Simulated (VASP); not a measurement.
All values below come from HSE06 screened hybrid, VASP's PBE PAW potentials (set 64) (plane waves; VASP 6.6.1).

Input for VASP

**POSCAR**
```
MnAs
1
    1.8972000000    -3.2860460000     0.0000000000
    1.8972000000     3.2860460000     0.0000000000
    0.0000000000     0.0000000000     5.8140000000
Mn As
2 2
Direct
  0.0000000000   0.0000000000   0.5000000000
  0.0000000000   0.0000000000   0.0000000000
  0.3333330000   0.6666670000   0.2500000000
  0.6666670000   0.3333330000   0.7500000000
```

### KPOINTS
```
Automatic mesh
0
gamma
  2 2 2
0 0 0
```

INCAR:
```
SYSTEM  =  MnAs
PREC  =  Accurate; ENCUT  =  400; LREAL  =  .FALSE.
LASPH  =  .TRUE.; ISYM  =  3
EDIFF  =  1E-6; NELM  =  100; ALGO  =  Normal
LMAXMIX  =  4
ISMEAR  =  1; SIGMA  =  0.1
GGA  =  PE; LHFCALC  =  .TRUE.; AEXX  =  0.25
HFSCREEN  =  0.2; PRECFOCK  =  Fast
MAGMOM  =  2*3.6 2*0.0
ISPIN  =  2
ISIF  =  2
LWAVE  =  .FALSE.; LCHARG  =  .FALSE.; LORBIT  =  10
```

POTCAR, in this order: Mn_pv As (PBE.64 set). Program: vasp_std.

The run wrote:

**OUTCAR**
```
 ion  position               nearest neighbor table
   1  0.000  0.000  0.500-   3 2.63   4 2.63   4 2.63   3 2.63   4 2.63   3 2.63   2 2.91   2 2.91
  LATTYP: Found a hexagonal cell.
 ALAT       =     3.7943993140
 C/A-ratio  =     1.5322583415
 Subroutine PRICEL returns:
 Original cell was already a primitive cell.
 Subroutine GETGRP returns: Found 24 space group operations
The static configuration has the point symmetry D_3d.
 The point group associated with its full space group is D_6h.
The dynamic configuration has the point symmetry D_3d.
The overall configuration has the point symmetry D_3d.
 Subroutine INISYM returns: Found 24 space group operations
 Subroutine IBZKPT returns following result:
 Found      4 irreducible k-points:

 Following reciprocal coordinates:
            Coordinates               Weight
  0.000000  0.000000  0.000000      1.000000
  0.500000  0.000000  0.000000      3.000000
  0.000000  0.000000  0.500000      1.000000
  0.500000  0.000000  0.500000      3.000000
 Subroutine IBZKPT_HF returns following result:
   k-points           NKPTS =      4   k-points in BZ     NKDIM =      8   number of bands    NBANDS=     26
   number of dos      NEDOS =    301   number of ions     NIONS =      4
   total plane-waves  NPLWV =  31360
   dimension x,y,z NGX =    28 NGY =   28 NGZ =   40
   dimension x,y,z NGXF=    56 NGYF=   56 NGZF=   80
   ions per type =               2   2
   PREC   = accura    normal or accurate (medium, high low for compatibility)
   ISTART =      0    job   : 0-new  1-cont  2-samecut
   ICHARG =      2    charge: 1-file 2-atom 10-const
   ISPIN  =      2    spin polarized calculation?
   LNONCOLLINEAR =      F non collinear calculations
   LSORBIT =      F    spin-orbit coupling
   INIWAV =      1    electr: 0-lowe 1-rand  2-diag
   ENCUT  =  400.0 eV  29.40 Ry    5.42 a.u.   6.19  6.19  9.48*2*pi/ulx,y,z
   NELM   =    100;   NELMIN=  2; NELMDL= -5     # of ELM steps
   EDIFF  = 0.1E-05   stopping-criterion for ELM
   LREAL  =      F    real-space projection
   NLSPLINE    = F    spline interpolate recip. space projectors
   LMAXMIX     =    4 max onsite mixed and CHGCAR
   VOSKOWN=      0    Vosko Wilk Nusair interpolation
   EDIFFG = 0.1E-04   stopping-criterion for IOM
   NSW    =      0    number of steps for IOM
   NBLOCK =      1;   KBLOCK =      1    inner block; outer block
   IBRION =     -1    ionic relax: 0-MD 1-quasi-New 2-CG
   NFREE  =      0    steps in history (QN), initial steepest desc. (CG)
   ISIF   =      2    stress and relaxation
   ISYM   =      3    0-nonsym 1-usesym 2-fastsym
   TEIN   =    0.0    initial temperature
   TEBEG  =    0.0;   TEEND  =   0.0 temperature during run
   SMASS  =  -3.00    Nose mass-parameter (am)
   PSTRESS=    0.0 pullay stress
   NELECT =      36.0000    total number of electrons
   EFERMI =   0.00;   METHOD = LEGACY
   ISMEAR =     1;   SIGMA  =   0.10  broadening in eV -4-tet -1-fermi 0-gaus
   IALGO  =     38    algorithm
   LDIAG  =      T    sub-space diagonalisation (order eigenvalues)
   IMIX   =      1    mixing-type and parameters
     AMIX     =   0.40;   BMIX     =  1.00
     AMIX_MAG =   1.60;   BMIX_MAG =  1.00
     AMIN     =   0.10
   GGA     = PE    functional components
   VOSKOWN =     0    Vosko Wilk Nusair interpolation
   LHFCALC =     T    Hartree Fock is set to
   NKREDX  =     1    reduce k-point grid by
   AEXX    =    0.2500 exact exchange contribution
   HFSCREEN=    0.2000 screening length (either q_TF or 0.3 A-1)
   HFRCUT  =    0.0000 spherical cutoff for potential kernel
   AGGAX   =    0.7500 GGA exchange part
   ALDAC   =    1.0000 LDA correlation
   AGGAC   =    1.0000 GGA correlation
  energy-cutoff  :      400.00
  volume of cell :       72.49
...
```

File OSZICAR:
```
       N       E                     dE             d eps       ncg     rms          rms(c)
DAV:   1    -0.139478628627E+04   -0.13948E+04   -0.17792E+04   480   0.121E+03
DAV:   2    -0.168223360008E+04   -0.28745E+03   -0.27556E+03   428   0.355E+02
DAV:   3    -0.169968203984E+04   -0.17448E+02   -0.16995E+02   502   0.904E+01
DAV:   4    -0.170011246409E+04   -0.43042E+00   -0.42543E+00   466   0.134E+01
DAV:   5    -0.415458417839E+02    0.16586E+04   -0.10315E+01   424   0.302E+01    0.172E+01
DAV:   6    -0.376211050977E+02    0.39247E+01   -0.27221E+01   424   0.551E+01    0.181E+01
DAV:   7    -0.378990461798E+02   -0.27794E+00   -0.51952E+00   430   0.269E+01    0.135E+01
DAV:   8    -0.382165053336E+02   -0.31746E+00   -0.85581E-01   450   0.841E+00    0.573E+00
DAV:   9    -0.381844321508E+02    0.32073E-01   -0.31554E-01   428   0.669E+00    0.267E+00
DAV:  10    -0.381941364406E+02   -0.97043E-02   -0.31047E-02   430   0.105E+00    0.180E+00
DAV:  11    -0.381913572107E+02    0.27792E-02   -0.84899E-03   434   0.113E+00    0.118E+00
DAV:  12    -0.381912727708E+02    0.84440E-04   -0.11666E-03   436   0.281E-01    0.639E-01
DAV:  13    -0.381910463820E+02    0.22639E-03   -0.30879E-04   440   0.174E-01    0.368E-01
DAV:  14    -0.381910095062E+02    0.36876E-04   -0.59631E-05   432   0.626E-02    0.213E-01
DAV:  15    -0.381909872189E+02    0.22287E-04   -0.18263E-05   432   0.438E-02    0.132E-01
DAV:  16    -0.381909852399E+02    0.19790E-05   -0.40026E-06   404   0.181E-02    0.755E-02
DAV:  17    -0.381909819671E+02    0.32728E-05   -0.13576E-06   276   0.106E-02    0.452E-02
DAV:  18    -0.381909827612E+02   -0.79410E-06   -0.53224E-07   250   0.668E-03
   1 F= -.38190983E+02 E0= -.38189427E+02  d E =-.466638E-02  mag=     7.2494
```

File OUTCAR:
```
------------------------ aborting loop because EDIFF is reached ----------------------------------------
  FORCE on cell =-STRESS in cart. coord.  units (eV):
  Direction    XX          YY          ZZ          XY          YZ          ZX
  --------------------------------------------------------------------------------------
  Total        0.0203257      0.0203257     -3.6861328      0.0000000      0.0000000     -0.0000000
  in kB        0.4492247      0.4492245    -81.4685108      0.0000000      0.0000000     -0.0000000
  external PRESSURE =     -26.8566872 kB  Pullay stress =       0.0000000 kB
  volume of cell :       72.49
      direct lattice vectors                 reciprocal lattice vectors
     1.897200000 -3.286046000  0.000000000     0.263546279 -0.152158552  0.000000000
     1.897200000  3.286046000  0.000000000     0.263546279  0.152158552  0.000000000
     0.000000000  0.000000000  5.814000000     0.000000000  0.000000000  0.171998624
 POSITION                                       TOTAL-FORCE (eV/Angst)
 -----------------------------------------------------------------------------------
      0.00000      0.00000      2.90700        -0.000000      0.000000     -0.000000
      0.00000      0.00000      0.00000        -0.000000      0.000000     -0.000000
      1.89720      1.09535      1.45350        -0.000000     -0.000000      0.000000
      1.89720     -1.09535      4.36050         0.000000      0.000000      0.000000
 -----------------------------------------------------------------------------------
    total drift:                                0.000034     -0.000007     -0.000003
  FREE ENERGIE OF THE ION-ELECTRON SYSTEM (eV)
  ---------------------------------------------------
  free  energy   TOTEN  =       -38.1909827612 eV

  energy  without entropy=      -38.1863163824  energy(sigma->0) =      -38.18942730

  exchange ACFDT corr.  =         0.00000000  see jH, gK, PRB 81, 115126

 total charge

# of ion       s       p       d       tot
------------------------------------------
    1        0.272   6.228   4.954  11.454
    2        0.272   6.228   4.954  11.454
    3        1.231   1.568   0.037   2.837
    4        1.231   1.568   0.037   2.837
--------------------------------------------------
tot          3.007  15.592   9.982  28.580

 magnetization (x)

# of ion       s       p       d       tot
------------------------------------------
    1        0.047   0.023   3.930   4.001
    2        0.047   0.023   3.930   4.001
    3       -0.003  -0.330   0.005  -0.328
    4       -0.003  -0.330   0.005  -0.328
--------------------------------------------------
tot          0.088  -0.614   7.871   7.345
```
(Selected blocks of OUTCAR.)

The moments were started parallel, and other spin orders were not tried in this run.

The compound is MnAs in the NiAs type structure. The cell was not relaxed at this level. The k-mesh is coarse (spacing up to 0.96 per Å, 2π included), so the numbers may not be converged in it.
